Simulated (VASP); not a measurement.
Computed with PW91 GGA, VASP's PBE PAW potentials (set 64) (plane waves; VASP 6.6.1).

VASP input:

File KPOINTS:
```
k-points along high-symmetry lines
15
Line-mode
Reciprocal
  0.000000   0.000000   0.000000 ! GAMMA
  0.500000   0.000000   0.500000 ! X

  0.500000   0.000000   0.500000 ! X
  0.625000   0.250000   0.625000 ! U

  0.375000   0.375000   0.750000 ! K
  0.000000   0.000000   0.000000 ! GAMMA

  0.000000   0.000000   0.000000 ! GAMMA
  0.500000   0.500000   0.500000 ! L

  0.500000   0.500000   0.500000 ! L
  0.500000   0.250000   0.750000 ! W

  0.500000   0.250000   0.750000 ! W
  0.500000   0.000000   0.500000 ! X
```

**POSCAR**
```
VN
4.1215690
  0.0000000000   0.5000000110   0.5000000110
  0.5000000110   0.0000000000   0.5000000110
  0.5000000110   0.5000000110   0.0000000000
V N
1 1
direct
  0.0000000000   0.0000000000   0.0000000000
  0.5000000000   0.5000000000   0.5000000000
```

INCAR:
```
! general
SYSTEM  = VN
PREC    = Accurate
ENCUT   = 520
LREAL   = .FALSE.
LASPH   = .TRUE.
ICHARG  = 11

! electronic loop
EDIFF   = 1E-7
NELM    = 100
ALGO    = Normal
LMAXMIX = 4

! smearing
ISMEAR  = 0
SIGMA   = 0.05

! functional
GGA     = 91

! output
LWAVE   = .FALSE.
LCHARG  = .FALSE.
LORBIT  = 11
```

POTCAR, in this order: V_sv N (PBE.64 set). Program: vasp_std. Read from the step before: CHGCAR.

What VASP printed:

OSZICAR:
```
       N       E                     dE             d eps       ncg     rms          rms(c)
DAV:   1     0.138758168878E+03    0.13876E+03   -0.10450E+04  2340   0.159E+03
DAV:   2    -0.121806484530E+02   -0.15094E+03   -0.14528E+03  2555   0.414E+02
DAV:   3    -0.173953642036E+02   -0.52147E+01   -0.51225E+01  2522   0.794E+01
DAV:   4    -0.174642172510E+02   -0.68853E-01   -0.68672E-01  2440   0.849E+00
DAV:   5    -0.174650917212E+02   -0.87447E-03   -0.87444E-03  2542   0.889E-01
DAV:   6    -0.174651052425E+02   -0.13521E-04   -0.13521E-04  2514   0.101E-01
DAV:   7    -0.174651054610E+02   -0.21851E-06   -0.21712E-06  2420   0.132E-02
DAV:   8    -0.174651054670E+02   -0.59822E-08   -0.67464E-08  1548   0.205E-03
   1 F= -.17465105E+02 E0= -.17463439E+02  d E =-.333381E-02
```

OUTCAR:
```
 val. band max:       11.3743514300   @ k =   0.2500   0.2500   0.2500

 cond. band min:      11.4038779324   @ k =   0.1071   0.0000   0.1071



 k-point     1 :       0.0000    0.0000    0.0000
  band No.  band energies     occupation
      1     -53.3560      2.00000
      2     -27.1178      2.00000
      3     -27.1178      2.00000
      4     -27.1178      2.00000
      5      -6.0199      2.00000
      6       9.6684      2.00000
      7       9.6684      2.00000
      8       9.6684      2.00000
      9      10.3525      2.00000
     10      10.3525      2.00000
     11      10.3525      2.00000
     12      11.4155      0.56586
     13      11.4155      0.56583

 k-point     2 :       0.0357    0.0000    0.0357
  band No.  band energies     occupation
      1     -53.3548      2.00000
      2     -27.1240      2.00000
      3     -27.1200      2.00000
      4     -27.1200      2.00000
      5      -5.9853      2.00000
      6       9.2586      2.00000
      7       9.4849      2.00000
      8       9.4849      2.00000
      9      10.3177      2.00000
     10      10.5677      2.00000
     11      10.5677      2.00000
     12      11.4268      0.37103
     13      11.7906      0.00000

 k-point     3 :       0.0714    0.0000    0.0714
  band No.  band energies     occupation
      1     -53.3512      2.00000
      2     -27.1417      2.00000
      3     -27.1260      2.00000
      4     -27.1260      2.00000
      5      -5.8835      2.00000
      6       8.4795      2.00000
      7       9.1764      2.00000
      8       9.1764      2.00000
      9      10.2164      2.00000
     10      10.9679      2.00000
     11      10.9679      2.00000
     12      11.4604      0.06528
     13      12.4645      0.00000

 k-point     4 :       0.1071    0.0000    0.1071
  band No.  band energies     occupation
      1     -53.3453      2.00000
      2     -27.1697      2.00000
      3     -27.1358      2.00000
      4     -27.1358      2.00000
...
```

The density is held fixed in this step, so its total energy and stress have no physical meaning.

The compound is VN in the rock salt structure, which distorts at low temperature. It was relaxed first. The run is not spin-polarised, so no magnetic state was tried. VASP warned that the highest band is occupied, so more bands are needed.
